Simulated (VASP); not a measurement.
# VCuPd (VCuPd in the AlB2 type) (P-6m2) in VASP: vibrations by perturbation theory with PBE

Aim: the vibrations by perturbation theory of VCuPd (VCuPd in the AlB2 type) with PBE.

Program: VASP 6.6.1. These are calculated values, not measurements. Logs are shortened: lines on timing, memory, paths and dates and some standing lists are left out, and cuts for length are marked.

## 1. The cell of the first run

It takes space group P-6m2 (No. 187, hexagonal). Conventional cell: a = 4.275 Å, b = 4.275 Å, c = 2.593 Å, α = 90.00°, β = 90.00°, γ = 120.00°. V (site symmetry -6m2) has 2 V at 2.59 Å and 6 Cu at 2.79 Å and 6 Pd at 2.79 Å within 3.4 Å. Cu (site symmetry -6m2) has 3 Pd at 2.47 Å and 2 Cu at 2.59 Å and 6 V at 2.79 Å within 3.3 Å. Within 3.3 Å of Pd (site symmetry -6m2) lie 3 Cu at 2.47 Å and 2 Pd at 2.59 Å and 6 V at 2.79 Å.

## 2. Vibrations by perturbation theory, PBE

INCAR

```
ALGO     = Fast           # electronic algorithm
EDIFF    = 1E-8           # SCF threshold, eV
ENCUT    = 520            # plane-wave cutoff, eV
GGA      = PE             # functional
IBRION   = 8              # ionic algorithm
ISIF     = 2              # what is computed and relaxed
ISMEAR   = 1              # smearing method
LASPH    = T              # aspherical terms in the spheres
LCHARG   = F              # write CHGCAR
LREAL    = F              # projectors in reciprocal space
LWAVE    = F              # write WAVECAR
NELM     = 80             # most SCF steps
NSW      = 1              # ionic steps
PREC     = Accurate       # precision mode
SIGMA    = 0.2            # smearing width, eV
```

KPOINTS

```
k-points
0
Gamma
  4 4 6
```

POSCAR

```
VCuPd
1.0
    4.2748861816      0.0000000000      0.0000000000
   -2.1374430908      3.7021600316      0.0000000000
    0.0000000000      0.0000000000      2.5926852416
V Cu Pd
1 1 1
Direct
    0.0000000000      0.0000000000      0.0000000000
    0.3333333333      0.6666666667      0.5000000000
    0.6666666667      0.3333333333      0.5000000000
```

Potentials or basis: VASP PAW PBE potentials, release 64 (V_sv, Cu, Pd).

Command:

```sh
cat potpaw_PBE.64/V_sv/POTCAR potpaw_PBE.64/Cu/POTCAR potpaw_PBE.64/Pd/POTCAR > POTCAR
mpirun -np 1 vasp_std > vasp.out
```

OUTCAR:

```text
EDIFF = 1E-8
   ENCUT = 520
   GGA = PE
   IBRION = 8
   ISIF = 2
   ISMEAR = 1
   LASPH = T
   LREAL = F
   NELM = 80
   NSW = 1
   PREC = Accurate

 ion  position               nearest neighbor table
   1  0.000  0.000  0.000-   2 2.79   3 2.79   2 2.79   3 2.79   3 2.79   3 2.79   2 2.79   2 2.79
                             3 2.79   3 2.79   2 2.79   2 2.79
   2  0.333  0.667  0.500-   3 2.47   3 2.47   3 2.47   1 2.79   1 2.79   1 2.79   1 2.79   1 2.79
                             1 2.79
   3  0.667  0.333  0.500-   2 2.47   2 2.47   2 2.47   1 2.79   1 2.79   1 2.79   1 2.79   1 2.79
                             1 2.79

  LATTYP: Found a hexagonal cell.
 ALAT       =     4.2748861816
 C/A-ratio  =     0.6064922273

  Lattice vectors:

 A1 = (   4.2748861816,   0.0000000000,   0.0000000000)
 A2 = (  -2.1374430908,   3.7021600316,   0.0000000000)
 A3 = (   0.0000000000,   0.0000000000,   2.5926852416)

Analysis of symmetry for initial positions (statically):
=====================================================================
 Subroutine PRICEL returns:
 Original cell was already a primitive cell.

 Routine SETGRP: Setting up the symmetry group for a
 hexagonal supercell.

 Subroutine GETGRP returns: Found 12 space group operations
 (whereof 12 operations were pure point group operations)
 out of a pool of 24 trial point group operations.

The static configuration has the point symmetry D_3h.

Analysis of symmetry for dynamics (positions and initial velocities):
=====================================================================
 Subroutine PRICEL returns:
 Original cell was already a primitive cell.

 Routine SETGRP: Setting up the symmetry group for a
 hexagonal supercell.

 Subroutine GETGRP returns: Found 12 space group operations
 (whereof 12 operations were pure point group operations)
 out of a pool of 24 trial point group operations.

The dynamic configuration has the point symmetry D_3h.

 Subroutine INISYM returns: Found 12 space group operations
 (whereof 12 operations are pure point group operations),
 and found     1 'primitive' translations

----------------------------------------------------------------------------------------

                                     Primitive cell

  volume of cell :      41.0326

  direct lattice vectors                    reciprocal lattice vectors
     4.274886182  0.000000000  0.000000000     0.233924357  0.135056290  0.000000000
    -2.137443091  3.702160032  0.000000000     0.000000000  0.270112581  0.000000000
     0.000000000  0.000000000  2.592685242     0.000000000  0.000000000  0.385700502

  length of vectors
     4.274886182  4.274886182  2.592685242     0.270112581  0.270112581  0.385700502

  position of ions in fractional coordinates (direct lattice)
     0.000000000  0.000000000  0.000000000
     0.333333333  0.666666667  0.500000000
     0.666666667  0.333333333  0.500000000

  ion indices of the primitive-cell ions
   primitive index   ion index
                 1           1
                 2           2
                 3           3

----------------------------------------------------------------------------------------

 KPOINTS: k-points

Automatic generation of k-mesh.
 Grid dimensions read from file:
 generate k-points for:    4    4    6

[... 88 lines left out ...]
  energy-cutoff  :      520.00
  volume of cell :       41.03
 maximum number of plane-waves:      1119
 NGX is ok and might be reduce to    32
   NGX = 15   NGY = 15   NGZ =  9

--------------------------------------- Ionic step        1  -------------------------------------------

 number of electron      34.0000007 magnetization

 Free energy of the ion-electron system (eV)
  ---------------------------------------------------
  ext. energy  EPLUGINS =         0.00000000
  ---------------------------------------------------
  free energy    TOTEN  =       -17.95668124 eV

  energy without entropy =      -17.94699773  energy(sigma->0) =      -17.95345341

 E-fermi :   9.1541     XC(G=0): -12.8154

 val. band max:        9.1006558527   @ k =   0.0000   0.0000   0.1667
 cond. band min:       9.1681984897   @ k =   0.2500   0.0000   0.5000
 fundamental gap:      0.0675426370
 Fermi energy:         9.1541498341

 k-point     1 :       0.0000    0.0000    0.0000
  band No.  band energies     occupation
      1     -55.2061      2.00000
      2     -29.1040      2.00000
      3     -29.1040      2.00000
      4     -28.5507      2.00000
      5       1.2252      2.00000
      6       4.0272      2.00000
[... 373 lines left out ...]
     20      11.2170     -0.00000
     21      12.3567     -0.00000

------------------------ aborting loop because EDIFF is reached ----------------------------------------

  FORCE on cell =-STRESS in cart. coord.  units (eV):
  Direction    XX          YY          ZZ          XY          YZ          ZX
  --------------------------------------------------------------------------------------
  -------------------------------------------------------------------------------------
  Total        0.2146848      0.2146848     -0.1107994     -0.0000000     -0.0000000      0.0000000
  in kB        8.3826692      8.3826692     -4.3263180     -0.0000000     -0.0000000      0.0000000
  external PRESSURE =       4.1463402 kB  Pullay stress =       0.0000000 kB

 VOLUME and BASIS-vectors are now :
 -----------------------------------------------------------------------------
  energy-cutoff  :      520.00
  volume of cell :       41.03
      direct lattice vectors                 reciprocal lattice vectors
     4.274886182  0.000000000  0.000000000     0.233924357  0.135056290  0.000000000
    -2.137443091  3.702160032  0.000000000     0.000000000  0.270112581  0.000000000
     0.000000000  0.000000000  2.592685242     0.000000000  0.000000000  0.385700502

 POSITION                                       TOTAL-FORCE (eV/Angst)
 -----------------------------------------------------------------------------------
      0.00000      0.00000      0.00000        -0.000000      0.000000      0.000000
     -0.00000      2.46811      1.29634         0.000000      0.000000      0.000000
      2.13744      1.23405      1.29634        -0.000000      0.000000      0.000000
 -----------------------------------------------------------------------------------
    total drift:                                0.000002     -0.000001     -0.000000

  FREE ENERGIE OF THE ION-ELECTRON SYSTEM (eV)
  ---------------------------------------------------
  free  energy   TOTEN  =       -17.9566812442 eV

  energy  without entropy=      -17.9469977297  energy(sigma->0) =      -17.95345341

[... ionic steps 2 to 9 ...]

--------------------------------------- Ionic step       10  -------------------------------------------

------------------------ aborting loop because EDIFF is reached ----------------------------------------

[... ionic steps 11 to 11 ...]

--------------------------------------- Ionic step       12  -------------------------------------------

 Free energy of the ion-electron system (eV)
  ---------------------------------------------------
  ---------------------------------------------------
  free energy    TOTEN  =        -0.23845283 eV

  energy without entropy =       -0.23845276

------------------------ aborting loop because EDIFF is reached ----------------------------------------

 INTERNAL STRAIN TENSOR  FOR ION    3  DIRECTION 3   (eV/Angst):
 -----------------------------------------------------------------------------
    -0.00054  0.00000  0.00000
     0.00000 -0.00054 -0.00000
     0.00000  0.00000 -0.08633

 INTERNAL STRAIN TENSOR FOR ION    3 for displacements in x,y,z  (eV/Angst):
          X           Y           Z          XY          YZ          ZX
  --------------------------------------------------------------------------------
  x     0.00000     0.00000     0.00000     8.30641     0.00000     0.00000
  y     8.30641    -8.30641     0.00000     0.00000     0.00000     0.00000
  z     0.00000     0.00000     0.00000     0.00000     0.00000     0.00000

 SECOND DERIVATIVES (NOT SYMMETRIZED)
 ------------------------------------
               1X          1Y          1Z          2X          2Y          2Z          3X          3Y          3Z
  1X    -3.680571   -0.000000    0.000000    1.611173    0.000000    0.000000    2.069398    0.000000    0.000000
  1Y     0.000000   -3.680571    0.000000    0.000000    1.611173    0.000000    0.000000    2.069398    0.000000
  1Z     0.000000    0.000000   -2.383527   -0.000000    0.000000    1.629487    0.000000   -0.000000    0.754040
  2X     1.548006   -0.000000    0.000000  -10.025393    0.000000    0.000000    8.477387    0.000000    0.000000
  2Y     0.000000    1.548006    0.000000    0.000000  -10.025393    0.000000    0.000000    8.477387    0.000000
  2Z     0.000000    0.000000    1.599485   -0.000000    0.000000   -0.534134    0.000000    0.000000   -1.065351
  3X     2.093959    0.000000    0.000000    8.441586    0.000000    0.000000  -10.535545    0.000000    0.000000
  3Y     0.000000    2.093959    0.000000    0.000000    8.441586    0.000000    0.000000  -10.535545    0.000000
  3Z     0.000000    0.000000    0.737761    0.000000    0.000000   -1.078347    0.000000    0.000000    0.340586

 Eigenvectors and eigenvalues of the dynamical matrix
 ----------------------------------------------------

   1 f  =    7.587161 THz    47.671538 2PiTHz  253.080449 cm-1    31.377962 meV
             X         Y         Z           dx          dy          dz
      0.000000  0.000000  0.000000    -0.000000   -0.032898    0.000000
     -0.000000  2.468107  1.296343     0.000000    0.801515   -0.000000
      2.137443  1.234053  1.296343    -0.000000   -0.597069   -0.000000
[... 43 lines left out ...]
   9 f/i=    1.796541 THz    11.287997 2PiTHz   59.926141 cm-1     7.429891 meV
             X         Y         Z           dx          dy          dz
      0.000000  0.000000  0.000000    -0.000000   -0.000000   -0.211582
     -0.000000  2.468107  1.296343    -0.000000   -0.000000   -0.693290
      2.137443  1.234053  1.296343    -0.000000   -0.000000    0.688900

--------------------------------------------------------------------------------------------------------

 ELASTIC MODULI CONTR FROM IONIC RELAXATION (kBar)
 Direction    XX          YY          ZZ          XY          YZ          ZX
 --------------------------------------------------------------------------------
 XX        -341.8086    341.8086      0.0000      0.0000      0.0000      0.0000
 YY         341.8086   -341.8086      0.0000     -0.0000      0.0000      0.0000
 ZZ           0.0000      0.0000      0.0000      0.0000      0.0000      0.0000
 XY           0.0000     -0.0000      0.0000   -341.8086      0.0000      0.0000
 YZ           0.0000      0.0000      0.0000      0.0000      0.0000      0.0000
 ZX           0.0000      0.0000      0.0000      0.0000      0.0000      0.0000
 --------------------------------------------------------------------------------
```

It took 7.3 min on 1 thread of AMD EPYC 7R43 (Zen 3), shared host; peak memory 0.23 GiB.

What came out:

* Highest phonon frequency at Γ, LO-TO splitting left out: 253 cm⁻¹
* Most unstable mode: 60i cm⁻¹

Phonon frequencies in cm⁻¹ (negative: imaginary):
| q point | frequencies |
| --- | --- |
| (0.000, 0.000, 0.000) | -60 0 0 0 133 159 159 253 253 |

Caveat: the k points lie up to 0.42 Å⁻¹ apart; some modes are imaginary.
